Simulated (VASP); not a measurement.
# TlWBr3 (Pm-3m) in VASP: a series of runs

The runs below take TlWBr3 through single point, relaxation of cell and atoms, with PBE.

All numbers are computed with VASP 6.6.1; they aren't measurements. Logs are shortened: lines on timing, memory, paths and dates and some standing lists are left out, and cuts for length are marked.

## 1. The cell of the first run

It takes space group Pm-3m (No. 221, cubic). Conventional cell: a = 5.208 Å, b = 5.208 Å, c = 5.208 Å, α = 90.00°, β = 90.00°, γ = 90.00°. Tl (site symmetry m-3m) has 12 Br at 3.68 Å and 8 W at 4.51 Å within 4.8 Å. Within 3.4 Å of W (site symmetry m-3m) lie 6 Br at 2.60 Å. Br (site symmetry 4/mmm) has 2 W at 2.60 Å within 3.4 Å.

## 2. Single point, PBE

The input, INCAR:

```
SYSTEM = TlWBr3
PREC = Accurate
ENCUT = 520
EDIFF = 1E-7
ISMEAR = -1
SIGMA = 0.02
LREAL = .FALSE.
LASPH = .TRUE.
NELM = 100
ALGO = Normal
ISIF = 2
LWAVE = .FALSE.
LCHARG = .FALSE.
GGA = PE
NBANDS = 32
```

The input, KPOINTS:

```
regular mesh
0
G
  4 4 4
  0 0 0
```

The input, POSCAR:

```
TlWBr3
1.0
    5.2081691491      0.0000000000      0.0000000000
    0.0000000000      5.2081691491      0.0000000000
    0.0000000000      0.0000000000      5.2081691491
Tl W Br
1 1 3
Direct
    0.0000000000      0.0000000000      0.0000000000
    0.5000000000      0.5000000000      0.5000000000
    0.5000000000      0.5000000000      0.0000000000
    0.5000000000      0.0000000000      0.5000000000
    0.0000000000      0.5000000000      0.5000000000
```

Potentials or basis: VASP PAW PBE potentials, release 64 (Tl_d, W_sv, Br).

Launch:

```bash
cat potpaw_PBE.64/Tl_d/POTCAR potpaw_PBE.64/W_sv/POTCAR potpaw_PBE.64/Br/POTCAR > POTCAR
mpirun -np 1 vasp_std > vasp.out
```

OUTCAR:

```text
SYSTEM = TlWBr3
   PREC = Accurate
   ENCUT = 520
   EDIFF = 1E-7
   ISMEAR = -1
   LREAL = .FALSE.
   LASPH = .TRUE.
   NELM = 100
   ISIF = 2
   GGA = PE

 ion  position               nearest neighbor table
   1  0.000  0.000  0.000-
   2  0.500  0.500  0.500-   3 2.60   4 2.60   5 2.60   3 2.60   4 2.60   5 2.60
   3  0.500  0.500  0.000-   2 2.60   2 2.60
   4  0.500  0.000  0.500-   2 2.60   2 2.60
   5  0.000  0.500  0.500-   2 2.60   2 2.60

  LATTYP: Found a simple cubic cell.
 ALAT       =     5.2081691491

  Lattice vectors:

 A1 = (   5.2081691491,   0.0000000000,   0.0000000000)
 A2 = (   0.0000000000,   5.2081691491,   0.0000000000)
 A3 = (   0.0000000000,   0.0000000000,   5.2081691491)

Analysis of symmetry for initial positions (statically):
=====================================================================
 Subroutine PRICEL returns:
 Original cell was already a primitive cell.

 Routine SETGRP: Setting up the symmetry group for a
 simple cubic supercell.

 Subroutine GETGRP returns: Found 48 space group operations
 (whereof 48 operations were pure point group operations)
 out of a pool of 48 trial point group operations.

The static configuration has the point symmetry O_h .

Analysis of symmetry for dynamics (positions and initial velocities):
=====================================================================
 Subroutine PRICEL returns:
 Original cell was already a primitive cell.

 Routine SETGRP: Setting up the symmetry group for a
 simple cubic supercell.

 Subroutine GETGRP returns: Found 48 space group operations
 (whereof 48 operations were pure point group operations)
 out of a pool of 48 trial point group operations.

The dynamic configuration has the point symmetry O_h .

 Subroutine INISYM returns: Found 48 space group operations
 (whereof 48 operations are pure point group operations),
 and found     1 'primitive' translations

----------------------------------------------------------------------------------------

                                     Primitive cell

  volume of cell :     141.2717

  direct lattice vectors                    reciprocal lattice vectors
     5.208169149  0.000000000  0.000000000     0.192006053  0.000000000  0.000000000
     0.000000000  5.208169149  0.000000000     0.000000000  0.192006053  0.000000000
     0.000000000  0.000000000  5.208169149     0.000000000  0.000000000  0.192006053

  length of vectors
     5.208169149  5.208169149  5.208169149     0.192006053  0.192006053  0.192006053

  position of ions in fractional coordinates (direct lattice)
     0.000000000  0.000000000  0.000000000
     0.500000000  0.500000000  0.500000000
     0.500000000  0.500000000  0.000000000
     0.500000000  0.000000000  0.500000000
     0.000000000  0.500000000  0.500000000

  ion indices of the primitive-cell ions
   primitive index   ion index
                 1           1
                 2           2
                 3           3
                 4           4
                 5           5

----------------------------------------------------------------------------------------

 KPOINTS: regular mesh

Automatic generation of k-mesh.
 Grid dimensions read from file:
 generate k-points for:    4    4    4

 Generating k-lattice:

  Cartesian coordinates                     Fractional coordinates (reciprocal lattice)
     0.048001513  0.000000000  0.000000000     0.250000000  0.000000000  0.000000000
     0.000000000  0.048001513  0.000000000     0.000000000  0.250000000  0.000000000
     0.000000000  0.000000000  0.048001513     0.000000000  0.000000000  0.250000000

  Length of vectors
     0.048001513  0.048001513  0.048001513

  Shift w.r.t. Gamma in fractional coordinates (k-lattice)
     0.000000000  0.000000000  0.000000000

 Subroutine IBZKPT returns following result:
 ===========================================

 Found     10 irreducible k-points:

 Following reciprocal coordinates:
            Coordinates               Weight
  0.000000  0.000000  0.000000      1.000000
  0.250000  0.000000  0.000000      6.000000
  0.500000  0.000000  0.000000      3.000000
  0.250000  0.250000  0.000000     12.000000
  0.500000  0.250000  0.000000     12.000000
  0.500000  0.500000  0.000000      3.000000
  0.250000  0.250000  0.250000      8.000000
  0.500000  0.250000  0.250000     12.000000
  0.500000  0.500000  0.250000      6.000000
  0.500000  0.500000  0.500000      1.000000
   k-points           NKPTS =     10   k-points in BZ     NKDIM =     10   number of bands    NBANDS=     32
   number of dos      NEDOS =    301   number of ions     NIONS =      5
   total plane-waves  NPLWV =  64000
   dimension x,y,z NGX =    40 NGY =   40 NGZ =   40
   dimension x,y,z NGXF=    80 NGYF=   80 NGZF=   80
   ions per type =               1   1   3
   NGX,Y,Z   is equivalent  to a cutoff of  12.77, 12.77, 12.77 a.u.
   NGXF,Y,Z  is equivalent  to a cutoff of  25.54, 25.54, 25.54 a.u.
 SYSTEM =  TlWBr3
   PREC   = accura    normal or accurate (medium, high low for compatibility)
   ISTART =      0    job   : 0-new  1-cont  2-samecut
   ICHARG =      2    charge: 1-file 2-atom 10-const
   ISPIN  =      1    spin polarized calculation?
   LNONCOLLINEAR =      F non collinear calculations
   LSORBIT =      F    spin-orbit coupling
   LASPH  =      T    aspherical Exc in radial PAW
   ENCUT  =  520.0 eV  38.22 Ry    6.18 a.u.   9.68  9.68  9.68*2*pi/ulx,y,z
   NELM   =    100;   NELMIN=  2; NELMDL= -5     # of ELM steps
   EDIFF  = 0.1E-06   stopping-criterion for ELM
   LREAL  =      F    real-space projection
   EDIFFG = 0.1E-05   stopping-criterion for IOM
   NSW    =      0    number of steps for IOM
   IBRION =     -1    ionic relax: 0-MD 1-quasi-New 2-CG
   NFREE  =      0    steps in history (QN), initial steepest desc. (CG)
   ISIF   =      2    stress and relaxation
   ISYM   =      2    0-nonsym 1-usesym 2-fastsym
   POTIM  = 0.5000    time-step for ionic-motion
   TEBEG  =    0.0;   TEEND  =   0.0 temperature during run
   PSTRESS=    0.0 pullay stress
   NELECT =      48.0000    total number of electrons
   NUPDOWN=      -1.0000    fix difference up-down
   EMIN   =  10.00;   EMAX   =-10.00  energy-range for DOS
   EFERMI =   0.00;   METHOD = LEGACY
   ISMEAR =    -1;   SIGMA  =   0.02  broadening in eV -4-tet -1-fermi 0-gaus
   EFERMI_NEDOS =   21; number of points for ismear=-14 and -15
   IALGO  =     38    algorithm
   IMIX   =      4    mixing-type and parameters
     AMIX     =   0.40;   BMIX     =  1.00
     AMIX_MAG =   1.60;   BMIX_MAG =  1.00
  volume/ion in A,a.u.               =      28.25       190.67
  Fermi-wavevector in a.u.,A,eV,Ry     =   1.142361  2.158750 17.755459  1.304989
  Thomas-Fermi vector in A             =   2.279059
   LORBIT       =      0    0 simple, 1 ext, 2 COOP (PROOUT), +10 PAW based schemes
   GGA     = PE    functional components
   LHFCALC =     F    Hartree Fock is set to
   AEXX    =    0.0000 exact exchange contribution
   IVDW    =     0    specifies the selected vdW correction
   LEPSILON=     F    determine dielectric tensor
   LRPA    =     F    only Hartree local field effects (RPA)
 non-spin polarized calculation
  energy-cutoff  :      520.00
  volume of cell :      141.27
 maximum number of plane-waves:      3840
 NGX is ok and might be reduce to    40
   NGX = 19   NGY = 19   NGZ = 19

 number of electron      48.0000000 magnetization

 Free energy of the ion-electron system (eV)
  ---------------------------------------------------
  ext. energy  EPLUGINS =         0.00000000
  ---------------------------------------------------
  free energy    TOTEN  =       -19.42670203 eV

  energy without entropy =      -19.41378717  energy(sigma->0) =      -19.42024460

 E-fermi :   5.0815     XC(G=0):  -9.2273

 val. band max:        4.9783137543   @ k =   0.5000   0.0000   0.0000
 cond. band min:       5.0932296940   @ k =   0.2500   0.2500   0.0000
 fundamental gap:      0.1149159398
 Fermi energy:         5.0814795273

 k-point     1 :       0.0000    0.0000    0.0000
  band No.  band energies     occupation
      1     -69.4772      2.00000
      2     -33.7513      2.00000
      3     -33.7513      2.00000
      4     -33.7513      2.00000
      5     -12.3319      2.00000
      6     -11.5766      2.00000
[... 24 lines left out ...]
     31       7.8912      0.00000
     32       9.0373      0.00000

 k-point     2 :       0.2500    0.0000    0.0000
  band No.  band energies     occupation
      1     -69.4772      2.00000
      2     -33.7522      2.00000
      3     -33.7512      2.00000
      4     -33.7512      2.00000
      5     -12.2175      2.00000
      6     -11.5923      2.00000
[... 24 lines left out ...]
     31       7.6376      0.00000
     32       9.8128      0.00000

 k-point     3 :       0.5000    0.0000    0.0000
  band No.  band energies     occupation
      1     -69.4772      2.00000
      2     -33.7530      2.00000
      3     -33.7512      2.00000
      4     -33.7512      2.00000
      5     -12.0850      2.00000
      6     -11.6225      2.00000
[... 24 lines left out ...]
     31      11.0311      0.00000
     32      11.0721      0.00000

 k-point     4 :       0.2500    0.2500    0.0000
  band No.  band energies     occupation
      1     -69.4772      2.00000
      2     -33.7521      2.00000
      3     -33.7521      2.00000
      4     -33.7512      2.00000
      5     -12.1029      2.00000
      6     -11.5904      2.00000
[... 164 lines left out ...]
     31      10.6442      0.00000
     32      10.6646      0.00000

 k-point     9 :       0.5000    0.5000    0.2500
  band No.  band energies     occupation
      1     -69.4772      2.00000
      2     -33.7529      2.00000
      3     -33.7529      2.00000
      4     -33.7520      2.00000
      5     -11.7194      2.00000
      6     -11.5995      2.00000
[... 24 lines left out ...]
     31       9.7766      0.00000
     32       9.7766      0.00000

 k-point    10 :       0.5000    0.5000    0.5000
  band No.  band energies     occupation
      1     -69.4772      2.00000
      2     -33.7529      2.00000
      3     -33.7529      2.00000
      4     -33.7529      2.00000
      5     -11.5962      2.00000
      6     -11.5962      2.00000
[... 24 lines left out ...]
     31       8.8119      0.00000
     32       9.5819      0.00000

------------------------ aborting loop because EDIFF is reached ----------------------------------------

  FORCE on cell =-STRESS in cart. coord.  units (eV):
  Direction    XX          YY          ZZ          XY          YZ          ZX
  --------------------------------------------------------------------------------------
  -------------------------------------------------------------------------------------
  Total        0.0143091      0.0143091      0.0143091     -0.0000000     -0.0000000      0.0000000
  in kB        0.1622810      0.1622810      0.1622810     -0.0000000     -0.0000000      0.0000000
  external PRESSURE =       0.1622810 kB  Pullay stress =       0.0000000 kB

 VOLUME and BASIS-vectors are now :
 -----------------------------------------------------------------------------
  energy-cutoff  :      520.00
  volume of cell :      141.27
      direct lattice vectors                 reciprocal lattice vectors
     5.208169149  0.000000000  0.000000000     0.192006053  0.000000000  0.000000000
     0.000000000  5.208169149  0.000000000     0.000000000  0.192006053  0.000000000
     0.000000000  0.000000000  5.208169149     0.000000000  0.000000000  0.192006053

 POSITION                                       TOTAL-FORCE (eV/Angst)
 -----------------------------------------------------------------------------------
      0.00000      0.00000      0.00000         0.000000      0.000000      0.000000
      2.60408      2.60408      2.60408         0.000000      0.000000      0.000000
      2.60408      2.60408      0.00000         0.000000      0.000000      0.000000
      2.60408      0.00000      2.60408         0.000000      0.000000      0.000000
      0.00000      2.60408      2.60408         0.000000      0.000000      0.000000
 -----------------------------------------------------------------------------------
    total drift:                                0.000000      0.000000     -0.000000

  FREE ENERGIE OF THE ION-ELECTRON SYSTEM (eV)
  ---------------------------------------------------
  free  energy   TOTEN  =       -19.4267020267 eV

  energy  without entropy=      -19.4137871699  energy(sigma->0) =      -19.42024460
```

Run time: 72 s. Hardware: 1 thread of AMD EPYC 7R13 (Zen 3), shared host; peak memory 0.23 GiB.

Results:

```
Free energy            : -19.4267 eV
Pressure               : 0.0 GPa
Band gap on the k mesh : zero (band 24 reaches 5.50 eV, above the bottom of band 25 at 3.62 eV)
```

Levels at points of the mesh, in eV from the Fermi level:
| k point | band 20 | band 21 | band 22 | band 23 | band 24 | band 25 | band 26 | band 27 |
| --- | --- | --- | --- | --- | --- | --- | --- | --- |
| (0.00, 0.00, 0.00) | -3.90 | -3.90 | -3.90 | -1.46 | -1.46 | -1.46 | -0.11 | -0.11 |
| (0.50, 0.00, 0.00) | -3.91 | -3.91 | -3.79 | -1.44 | -0.10 | 0.07 | 0.07 | 0.20 |
| (0.50, 0.50, 0.00) | -4.93 | -4.79 | -3.27 | 0.03 | 0.08 | 0.08 | 0.70 | 0.99 |
| (0.50, 0.50, 0.50) | -3.27 | -3.27 | -3.27 | 0.42 | 0.42 | 0.42 | 2.91 | 2.91 |

Caveat: spin-orbit coupling is left out, which moves the levels of the heavy elements.

## 3. Relaxation of cell and atoms, PBE

This run uses another cell than the first one, of 36.32 Å³/atom, 1.285 times its volume.

The input, INCAR:

```
SYSTEM = TlWBr3
PREC     = Accurate       ! precision mode
ENCUT    = 600            ! plane-wave cutoff, eV
EDIFF    = 1E-6           ! SCF threshold, eV
ISMEAR   = -1             ! smearing method
SIGMA    = 0.02           ! smearing width, eV
LREAL    = .False.        ! projectors in reciprocal space
LASPH    = .True.         ! aspherical terms in the spheres
NELM     = 80             ! most SCF steps
ALGO     = Normal         ! electronic algorithm
ISIF     = 3              ! what is computed and relaxed
LWAVE    = .False.        ! write WAVECAR
LCHARG   = .False.        ! write CHGCAR
GGA      = PE             ! functional
IBRION   = 2              ! ionic algorithm
NSW      = 100            ! ionic steps
EDIFFG   = -0.01          ! ionic threshold
```

The input, KPOINTS:

```
Automatic mesh
0
Gamma
  4 4 4
  0 0 0
```

Changes to POSCAR since step 2:

```diff
@@ -2,5 +2,5 @@
 1.0
-    5.2081691491      0.0000000000      0.0000000000
-    0.0000000000      5.2081691491      0.0000000000
-    0.0000000000      0.0000000000      5.2081691491
+    5.6628000000      0.0000000000      0.0000000000
+    0.0000000000      5.6628000000      0.0000000000
+    0.0000000000      0.0000000000      5.6628000000
 Tl W Br
```

Potentials or basis: VASP PAW PBE potentials, release 64 (Tl_d, W_sv, Br).

Launch:

```bash
cat potpaw_PBE.64/Tl_d/POTCAR potpaw_PBE.64/W_sv/POTCAR potpaw_PBE.64/Br/POTCAR > POTCAR
mpirun -np 1 vasp_std > vasp.out
```

Wall time 4.7 min (1 thread of AMD EPYC 7R13 (Zen 3), shared host); peak memory 0.34 GiB.

Results (log left out):

* Free energy: -19.4290 eV
* Relaxed volume: 28.30 Å³/atom
* Relaxed cell: a = 5.211 Å, b = 5.211 Å, c = 5.211 Å, α = 90.00°, β = 90.00°, γ = 90.00°
* Space group after relaxing (to 0.05 Å): Pm-3m (No. 221)
* Energy gained by relaxing: 183.7 meV/atom
* Ionic steps: 5
* Pressure after relaxing: 0.0 GPa
* Band gap on the k mesh: zero (band 24 reaches 5.48 eV, above the bottom of band 25 at 3.61 eV)

The path:
```csv
step,energy change (eV),largest force (eV/Å),pressure (GPa),volume (Å³)
1,0.0000,0.0000,-5.30,181.59
2,-0.8227,0.0000,-2.74,151.82
3,-0.9183,0.0000,-0.08,141.65
4,-0.9182,0.0000,0.16,140.92
5,-0.9184,0.0000,-0.04,141.52
```

Final structure:
```cif
data_structure
_symmetry_space_group_name_H-M 'P 1'
_symmetry_Int_Tables_number 1
_cell_length_a 5.2112
_cell_length_b 5.2112
_cell_length_c 5.2112
_cell_angle_alpha 90.000
_cell_angle_beta 90.000
_cell_angle_gamma 90.000
_cell_volume 141.52
loop_
_atom_site_label
_atom_site_type_symbol
_atom_site_fract_x
_atom_site_fract_y
_atom_site_fract_z
_atom_site_occupancy
Tl1 Tl 0.00000 0.00000 0.00000 1
W1 W 0.50000 0.50000 0.50000 1
Br1 Br 0.50000 0.50000 0.00000 1
Br2 Br 0.50000 0.00000 0.50000 1
Br3 Br 0.00000 0.50000 0.50000 1
```

Levels at points of the mesh, in eV from the Fermi level:
```tsv
k point	band 20	band 21	band 22	band 23	band 24	band 25	band 26	band 27
(0.00, 0.00, 0.00)	-3.90	-3.90	-3.90	-1.46	-1.46	-1.46	-0.11	-0.11
(0.50, 0.00, 0.00)	-3.91	-3.91	-3.79	-1.43	-0.10	0.07	0.07	0.20
(0.50, 0.50, 0.00)	-4.92	-4.79	-3.26	0.03	0.09	0.09	0.70	0.99
(0.50, 0.50, 0.50)	-3.27	-3.27	-3.27	0.42	0.42	0.42	2.91	2.91
```

Caveat: the volume moved by over 15 % at a fixed basis, so the end points are rough; spin-orbit coupling is left out, which moves the levels of the heavy elements.
